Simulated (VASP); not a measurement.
Energy against volume of ZrN (rock salt). All values below come from optB86b-vdW, VASP's PBE PAW potentials (set 64) (plane waves; VASP). Settings: 520 eV cut-off, 14×14×14 Γ-centred mesh, first-order Methfessel-Paxton smearing of 0.10 eV, potentials Zr_sv N.

```csv
V (Å³/atom),E (eV/atom)
11.275,-8.38207
11.635,-8.41247
11.995,-8.42224
12.355,-8.41444
```

Question: Fit these four points and predict the energy of the run at 12.715 Å³/atom.

Answer: A cubic in V^(−2/3), the third-order Birch-Murnaghan form, passes through the four points with V0 = 12.01 Å³/atom and B0 = 259 GPa, and gives -8.3917 eV/atom there. The run gave -8.3916 eV/atom, +0.0 meV/atom from the fit; all five points give B0 = 259 GPa.

The compound is ZrN in the rock salt structure. The cell was not relaxed at this level.
